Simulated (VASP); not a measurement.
# NdN (Fm-3m) in VASP: further runs, part 2 of 2

VASP 6.6.1. The steps go on from the part before.

## (3) Single point, LDA+U, collinear spin, zero start

Input file INCAR:

```
SYSTEM = NdN
ALGO = Normal
EDIFF = 1E-6
ENCUT = 600
GGA = CA
GGA_COMPAT = .FALSE.
ISIF = 2
ISMEAR = 0
ISPIN = 2
LASPH = .TRUE.
LCHARG = .FALSE.
LDAU = .TRUE.
LDAUJ = 0.5 0
LDAUL = 3 -1
LDAUPRINT = 1
LDAUTYPE = 1
LDAUU = 3 0
LMAXMIX = 6
LORBIT = 11
LREAL = .FALSE.
LWAVE = .FALSE.
MAGMOM = 0 0
NBANDS = 20
NELM = 200
NUPDOWN = 0.0
PREC = Accurate
SIGMA = 0.05
```

Input file KPOINTS:

```
k-points
0
G
  6 6 6
  0 0 0
```

Input file POSCAR:

```
NdN
1.0
    0.0000000000      2.5660021500      2.5660021500
    2.5660021500      0.0000000000      2.5660021500
    2.5660021500      2.5660021500      0.0000000000
Nd N
1 1
Direct
    0.5000000000      0.5000000000      0.5000000000
    0.0000000000      0.0000000000      0.0000000000
```

Potentials or basis: VASP PAW PBE potentials, release 64 (Nd, N).

The run is started by

```
> cat potpaw_PBE.64/Nd/POTCAR potpaw_PBE.64/N/POTCAR > POTCAR
> mpirun -np 1 vasp_std > vasp.out
```

OUTCAR:

```text
SYSTEM = NdN
   EDIFF = 1E-6
   ENCUT = 600
   GGA = CA
   ISIF = 2
   ISMEAR = 0
   ISPIN = 2
   LASPH = .TRUE.
   LORBIT = 11
   LREAL = .FALSE.
   NELM = 200
   NUPDOWN = 0.0
   PREC = Accurate

 ion  position               nearest neighbor table
   1  0.500  0.500  0.500-   2 2.57   2 2.57   2 2.57   2 2.57   2 2.57   2 2.57
   2  0.000  0.000  0.000-   1 2.57   1 2.57   1 2.57   1 2.57   1 2.57   1 2.57

  LATTYP: Found a face centered cubic cell.
 ALAT       =     5.1320043000

  Lattice vectors:

 A1 = (   0.0000000000,   2.5660021500,   2.5660021500)
 A2 = (   2.5660021500,   0.0000000000,   2.5660021500)
 A3 = (   2.5660021500,   2.5660021500,   0.0000000000)

Analysis of symmetry for initial positions (statically):
=====================================================================
 Subroutine PRICEL returns:
 Original cell was already a primitive cell.

 Routine SETGRP: Setting up the symmetry group for a
 face centered cubic supercell.

 Subroutine GETGRP returns: Found 48 space group operations
 (whereof 48 operations were pure point group operations)
 out of a pool of 48 trial point group operations.

The static configuration has the point symmetry O_h .

Analysis of symmetry for dynamics (positions and initial velocities):
=====================================================================
 Subroutine PRICEL returns:
 Original cell was already a primitive cell.

 Routine SETGRP: Setting up the symmetry group for a
 face centered cubic supercell.

 Subroutine GETGRP returns: Found 48 space group operations
 (whereof 48 operations were pure point group operations)
 out of a pool of 48 trial point group operations.

The dynamic configuration has the point symmetry O_h .

Analysis of structural, dynamic, and magnetic symmetry:
=====================================================================
 Subroutine PRICEL returns:
 Original cell was already a primitive cell.

 Routine SETGRP: Setting up the symmetry group for a
 face centered cubic supercell.

 Subroutine GETGRP returns: Found 48 space group operations
 (whereof 48 operations were pure point group operations)
 out of a pool of 48 trial point group operations.

The overall configuration has the point symmetry O_h .

 Subroutine INISYM returns: Found 48 space group operations
 (whereof 48 operations are pure point group operations),
[... 161 lines left out ...]
  o =  0.0106  v = -0.0000 -0.0000  0.0000 -0.0000 -0.0009  1.0000 -0.0007  0.0000  0.0000  0.0000  0.0000  0.0000  0.0000  0.0000      0.0000  0.0000  0.0000  0.0000  0.0000  0.0000  0.0000  0.0000  0.0000  0.0000  0.0000  0.0000  0.0000  0.0000
  o =  0.0106  v =  0.6124 -0.0000 -0.7906  0.0000 -0.0002  0.0000 -0.0002  0.0000  0.0000  0.0000  0.0000  0.0000  0.0000  0.0000      0.0000  0.0000  0.0000  0.0000  0.0000  0.0000  0.0000  0.0000  0.0000  0.0000  0.0000  0.0000  0.0000  0.0000
  o =  0.0106  v =  0.0002  0.0000 -0.0002  0.0000  0.7906  0.0011  0.6124  0.0000  0.0000  0.0000  0.0000  0.0000  0.0000  0.0000      0.0000  0.0000  0.0000  0.0000  0.0000  0.0000  0.0000  0.0000  0.0000  0.0000  0.0000  0.0000  0.0000  0.0000
  o =  0.1843  v =  0.0000  0.0000  0.0000  0.0000  0.0000  0.0000  0.0000  0.0010 -0.0000  0.0007  0.0483 -0.6117  0.0000  0.7896      0.0000  0.0000  0.0000  0.0000  0.0000  0.0000  0.0000  0.0000  0.0000  0.0000  0.0000  0.0000  0.0000  0.0000
  o =  0.1843  v =  0.0000  0.0000  0.0000  0.0000  0.0000  0.0000  0.0000  0.7906  0.0000  0.6124 -0.0022  0.0007  0.0000 -0.0009      0.0000  0.0000  0.0000  0.0000  0.0000  0.0000  0.0000  0.0000  0.0000  0.0000  0.0000  0.0000  0.0000  0.0000
  o =  0.1843  v =  0.0000  0.0000  0.0000  0.0000  0.0000  0.0000  0.0000 -0.0017  0.0000 -0.0013 -0.9988 -0.0296  0.0000  0.0382      0.0000  0.0000  0.0000  0.0000  0.0000  0.0000  0.0000  0.0000  0.0000  0.0000  0.0000  0.0000  0.0000  0.0000
  o =  0.1843  v = -0.0007 -0.0000 -0.0005  0.0124  0.6123  0.0000 -0.7905  0.0000  0.0000  0.0000  0.0000  0.0000  0.0000  0.0000      0.0000  0.0000  0.0000  0.0000  0.0000  0.0000  0.0000  0.0000  0.0000  0.0000  0.0000  0.0000  0.0000  0.0000
  o =  0.1843  v =  0.7906  0.0000  0.6124 -0.0017  0.0005  0.0000 -0.0007  0.0000  0.0000  0.0000  0.0000  0.0000  0.0000  0.0000      0.0000  0.0000  0.0000  0.0000  0.0000  0.0000  0.0000  0.0000  0.0000  0.0000  0.0000  0.0000  0.0000  0.0000
  o =  0.1843  v =  0.0014  0.0000  0.0011  0.9999 -0.0076 -0.0000  0.0098  0.0000  0.0000  0.0000  0.0000  0.0000  0.0000  0.0000      0.0000  0.0000  0.0000  0.0000  0.0000  0.0000  0.0000  0.0000  0.0000  0.0000  0.0000  0.0000  0.0000  0.0000
  o =  0.9112  v =  0.0000  1.0000 -0.0000  0.0000  0.0000  0.0000 -0.0000  0.0000  0.0000  0.0000  0.0000  0.0000  0.0000  0.0000      0.0000  0.0000  0.0000  0.0000  0.0000  0.0000  0.0000  0.0000  0.0000  0.0000  0.0000  0.0000  0.0000  0.0000
  o =  0.9112  v =  0.0000  0.0000  0.0000  0.0000  0.0000  0.0000  0.0000 -0.0000  1.0000 -0.0000 -0.0000 -0.0000  0.0000 -0.0000      0.0000  0.0000  0.0000  0.0000  0.0000  0.0000  0.0000  0.0000  0.0000  0.0000  0.0000  0.0000  0.0000  0.0000

 number of electron      18.9999994 magnetization      -0.0000000

 Free energy of the ion-electron system (eV)
  ---------------------------------------------------
  ext. energy  EPLUGINS =         0.00000000
  ---------------------------------------------------
  free energy    TOTEN  =       -15.55706675 eV

  energy without entropy =      -15.53612136  energy(sigma->0) =      -15.54659406

 E-fermi :   5.5329     XC(G=0): -11.6422

 val. band max:        5.5276088008   @ k =  -0.3333   0.3333   0.1667
 cond. band min:       5.5428711795   @ k =   0.5000   0.5000   0.0000
 fundamental gap:      0.0152623787
 Fermi energy:         5.5328473694

 spin component 1

 k-point     1 :       0.0000    0.0000    0.0000
  band No.  band energies     occupation
      1     -31.2217      1.00000
      2     -11.8670      1.00000
      3     -11.8670      1.00000
      4     -11.8670      1.00000
      5      -7.4440      1.00000
      6       3.7350      1.00000
[... 344 lines left out ...]
      6       2.9571      1.00000
[... 12 lines left out ...]
     19      12.9836      0.00000
     20      13.3987      0.00000
 Fermi energy:         5.5329459502

 spin component 2

 k-point     1 :       0.0000    0.0000    0.0000
  band No.  band energies     occupation
      1     -31.2217      1.00000
      2     -11.8670      1.00000
      3     -11.8670      1.00000
      4     -11.8670      1.00000
      5      -7.4440      1.00000
      6       3.7350      1.00000
[... 357 lines left out ...]
     19      12.9836      0.00000
     20      13.3987      0.00000

------------------------ aborting loop because EDIFF is reached ----------------------------------------

  FORCE on cell =-STRESS in cart. coord.  units (eV):
  Direction    XX          YY          ZZ          XY          YZ          ZX
  --------------------------------------------------------------------------------------
  -------------------------------------------------------------------------------------
  Total       -3.4371840     -3.4371840     -3.4371840     -0.0000000     -0.0000000      0.0000000
  in kB     -162.9717475   -162.9717475   -162.9717475     -0.0000000     -0.0000000      0.0000000
  external PRESSURE =    -162.9717475 kB  Pullay stress =       0.0000000 kB

 VOLUME and BASIS-vectors are now :
 -----------------------------------------------------------------------------
  energy-cutoff  :      600.00
  volume of cell :       33.79
      direct lattice vectors                 reciprocal lattice vectors
     0.000000000  2.566002150  2.566002150    -0.194855643  0.194855643  0.194855643
     2.566002150  0.000000000  2.566002150     0.194855643 -0.194855643  0.194855643
     2.566002150  2.566002150  0.000000000     0.194855643  0.194855643 -0.194855643

 POSITION                                       TOTAL-FORCE (eV/Angst)
 -----------------------------------------------------------------------------------
      2.56600      2.56600      2.56600         0.000000      0.000000      0.000000
      0.00000      0.00000      0.00000        -0.000000     -0.000000     -0.000000
 -----------------------------------------------------------------------------------
    total drift:                               -0.000000     -0.000000      0.000000

  FREE ENERGIE OF THE ION-ELECTRON SYSTEM (eV)
  ---------------------------------------------------
  free  energy   TOTEN  =       -15.5570667466 eV

  energy  without entropy=      -15.5361213650  energy(sigma->0) =      -15.54659406

 total charge

# of ion       s       p       d       f       tot
--------------------------------------------------
    1        1.967   5.326   0.590   2.987  10.870
    2        1.240   2.311   0.000   0.000   3.552
--------------------------------------------------
tot          3.207   7.638   0.590   2.987  14.422

 magnetization (x)

# of ion       s       p       d       f       tot
--------------------------------------------------
    1        0.000   0.000  -0.000   0.000   0.000
    2        0.000  -0.000   0.000   0.000  -0.000
--------------------------------------------------
tot          0.000  -0.000  -0.000   0.000   0.000
```

Run time: 47 s. Hardware: 1 thread of AMD EPYC 7R13 (Zen 3), shared host; peak memory 0.15 GiB.

Results:

* Free energy: -15.5571 eV
* Pressure: -16.3 GPa
* Net moment: 0.00 μB per cell
* Valence electrons inside the program's atomic spheres: Nd 10.87; N 3.55

Eigenvalues of the final occupation matrices:
```csv
site,spin,trace,eigenvalues
site 1 f,1,1.50,0.01 0.01 0.01 0.18 0.18 0.18 0.91
site 1 f,2,1.50,0.01 0.01 0.01 0.18 0.18 0.18 0.91
```

Caveat: the magnetic or orbital state may not be the lowest; the cell stands under tension; the PAW data sets were made with another functional, which shifts forces and pressure a little; spin-orbit coupling is left out, which moves the levels of the heavy elements; the total moment is fixed, so each spin has its own Fermi level.
